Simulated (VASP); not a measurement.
Level of theory: LDA (Ceperley-Alder, Perdew-Zunger), VASP's LDA PAW potentials (set 64) (plane waves; VASP).

Input for VASP

**INCAR**
```
# general
SYSTEM  = HfO2
PREC    = Accurate
ENCUT   = 520
LREAL   = .FALSE.
LASPH   = .TRUE.

# electronic loop
EDIFF   = 1E-6
NELM    = 100
ALGO    = Normal
LMAXMIX = 6

# smearing
ISMEAR  = 0
SIGMA   = 0.05

# ions
IBRION  = 2
NSW     = 60
ISIF    = 3
EDIFFG  = -0.02

# output
LWAVE   = .FALSE.
LCHARG  = .FALSE.
```

File KPOINTS:
```
Automatic mesh
0
Gamma
7 7 7
0 0 0
```

File POSCAR:
```
HfO2
1
    0.0000000000     2.4895462251     2.4895462251
    2.4895462251     0.0000000000     2.4895462251
    2.4895462251     2.4895462251     0.0000000000
Hf O
1 2
Direct
  0.0000000000   1.0000000000   1.0000000000
  0.2500000000   0.2500000000   0.2500000000
  0.7500000000   0.7500000000   0.7500000000
```

POTCAR, in this order: Hf_pv O (LDA.64 set). Program: vasp_std.

The resulting files:

### OSZICAR
```
       N       E                     dE             d eps       ncg     rms          rms(c)
DAV:   1     0.942224716239E+02    0.94222E+02   -0.13255E+04   600   0.146E+03
DAV:   2    -0.353809095100E+02   -0.12960E+03   -0.12684E+03   810   0.318E+02
DAV:   3    -0.386362937461E+02   -0.32554E+01   -0.32538E+01   740   0.499E+01
DAV:   4    -0.386532821844E+02   -0.16988E-01   -0.16987E-01   803   0.389E+00
DAV:   5    -0.386534143783E+02   -0.13219E-03   -0.13219E-03   761   0.313E-01    0.560E+01
DAV:   6    -0.332798987182E+02    0.53735E+01   -0.28718E+01   656   0.386E+01    0.481E+01
DAV:   7    -0.331306248713E+02    0.14927E+00   -0.75549E-01   719   0.840E+00    0.305E+01
DAV:   8    -0.330789978750E+02    0.51627E-01   -0.16587E-01   768   0.425E+00    0.525E+00
DAV:   9    -0.330710147288E+02    0.79831E-02   -0.27991E-02   733   0.155E+00    0.178E+00
DAV:  10    -0.330706666218E+02    0.34811E-03   -0.27492E-03   782   0.415E-01    0.168E-01
DAV:  11    -0.330706557445E+02    0.10877E-04   -0.16922E-04   719   0.110E-01    0.110E-01
DAV:  12    -0.330706551674E+02    0.57710E-06   -0.54623E-06   789   0.209E-02
   1 F= -.33070655E+02 E0= -.33070655E+02  d E =-.330707E+02
       N       E                     dE             d eps       ncg     rms          rms(c)
DAV:   1    -0.330730696857E+02   -0.24139E-02   -0.64727E-02   656   0.249E+00    0.849E-01
DAV:   2    -0.330708870984E+02    0.21826E-02   -0.10034E-02   635   0.768E-01    0.270E-01
DAV:   3    -0.330705546973E+02    0.33240E-03   -0.51758E-04   720   0.205E-01    0.185E-01
DAV:   4    -0.330704806446E+02    0.74053E-04   -0.25168E-04   740   0.138E-01    0.128E-01
DAV:   5    -0.330704794748E+02    0.11698E-05   -0.11575E-05   712   0.266E-02    0.771E-03
DAV:   6    -0.330704793502E+02    0.12461E-06   -0.45554E-07   433   0.638E-03
   2 F= -.33070479E+02 E0= -.33070479E+02  d E =0.175817E-03
       N       E                     dE             d eps       ncg     rms          rms(c)
DAV:   1    -0.330717854356E+02   -0.13060E-02   -0.26076E-02   663   0.158E+00    0.536E-01
DAV:   2    -0.330709083515E+02    0.87708E-03   -0.40145E-03   642   0.486E-01    0.171E-01
DAV:   3    -0.330707752356E+02    0.13312E-03   -0.20478E-04   713   0.130E-01    0.117E-01
DAV:   4    -0.330707456674E+02    0.29568E-04   -0.10002E-04   733   0.871E-02    0.808E-02
DAV:   5    -0.330707452442E+02    0.42314E-06   -0.52431E-06   719   0.176E-02
   3 F= -.33070745E+02 E0= -.33070745E+02  d E =-.900768E-04
```

### OUTCAR
```
------------------------ aborting loop because EDIFF is reached ----------------------------------------
  FORCE on cell =-STRESS in cart. coord.  units (eV):
  Direction    XX          YY          ZZ          XY          YZ          ZX
  --------------------------------------------------------------------------------------
  Total       -0.0036542     -0.0036542     -0.0036542      0.0000000      0.0000000     -0.0000000
  in kB       -0.1893803     -0.1893803     -0.1893803      0.0000000      0.0000000     -0.0000000
  external PRESSURE =      -0.1893803 kB  Pullay stress =       0.0000000 kB
  volume of cell :       30.91
      direct lattice vectors                 reciprocal lattice vectors
     0.000000000  2.491031225  2.491031225    -0.200720085  0.200720085  0.200720085
     2.491031225  0.000000000  2.491031225     0.200720085 -0.200720085  0.200720085
     2.491031225  2.491031225 -0.000000000     0.200720085  0.200720085 -0.200720085
 POSITION                                       TOTAL-FORCE (eV/Angst)
 -----------------------------------------------------------------------------------
      0.00000      0.00000      0.00000        -0.000000      0.000000     -0.000000
      1.24552      1.24552      1.24552         0.000000      0.000000      0.000000
      3.73655      3.73655      3.73655        -0.000000     -0.000000     -0.000000
 -----------------------------------------------------------------------------------
    total drift:                                0.000000      0.000000      0.000000
  FREE ENERGIE OF THE ION-ELECTRON SYSTEM (eV)
  ---------------------------------------------------
  free  energy   TOTEN  =       -33.0707452442 eV

  energy  without entropy=      -33.0707452442  energy(sigma->0) =      -33.07074524

 reached required accuracy - stopping structural energy minimisation
```
(Selected blocks of OUTCAR.)

CONTCAR:
```
HfO2
   1.00000000000000
     0.0000000000000000    2.4910312254524629    2.4910312254524629
     2.4910312254524629    0.0000000000000000    2.4910312254524629
     2.4910312254524629    2.4910312254524629   -0.0000000000000000
  Hf              O
     1     2
Direct
     0.0000000000000000    0.0000000000000000    0.0000000000000000
     0.2500000000000000    0.2500000000000000    0.2500000000000000
     0.7500000000000000    0.7500000000000000    0.7500000000000000
```

**OUTCAR**
```
 val. band max:        4.4265998768   @ k =  -0.4286   0.4286   0.0000

 cond. band min:       8.3250213362   @ k =   0.0000   0.0000   0.0000


 Fermi energy:         4.7379910987

 k-point     1 :       0.0000    0.0000    0.0000
  band No.  band energies     occupation
      1     -24.7382      2.00000
      2     -24.7382      2.00000
      3     -24.7382      2.00000
      4     -14.2879      2.00000
      5     -10.8517      2.00000
      6      -1.2164      2.00000
      7      -1.2164      2.00000
      8      -1.2164      2.00000
      9       3.8856      2.00000
     10       3.8856      2.00000
     11       3.8856      2.00000
     12       8.3250      0.00000
     13       8.3250      0.00000
     14      10.6359      0.00000
     15      15.5654      0.00000

 k-point     2 :       0.1429    0.0000    0.0000
  band No.  band energies     occupation
      1     -24.8542      2.00000
      2     -24.7506      2.00000
      3     -24.7506      2.00000
      4     -13.9722      2.00000
      5     -11.1103      2.00000
      6      -1.0073      2.00000
      7      -1.0073      2.00000
      8      -0.6113      2.00000
      9       3.3030      2.00000
     10       3.4880      2.00000
     11       3.4880      2.00000
     12       8.7431      0.00000
     13       8.7431      0.00000
     14      11.3726      0.00000
     15      14.5962      0.00000

 k-point     3 :       0.2857    0.0000    0.0000
  band No.  band energies     occupation
      1     -25.0991      2.00000
      2     -24.7783      2.00000
      3     -24.7783      2.00000
      4     -13.3097      2.00000
      5     -11.5295      2.00000
      6      -0.5333      2.00000
      7      -0.5333      2.00000
      8       0.6545      2.00000
      9       2.2415      2.00000
     10       2.8856      2.00000
     11       2.8856      2.00000
     12       9.2252      0.00000
     13       9.2252      0.00000
     14      11.6919      0.00000
     15      14.3431      0.00000
...
```

Unless said otherwise, spin-orbit coupling is left out, though it shifts the bands of the heavy elements here.

The compound is HfO2 in the fluorite structure, the high-temperature cubic form, which is unstable at 0 K; the monoclinic form is the stable one. This run relaxes it. Symmetry was kept, so distortions that lower it aren't found. The start is the result of an earlier pass. The band edges printed are those on the 7×7×7 mesh, which misses the X point, where the valence band has its maximum, so the gap read from them is too wide.
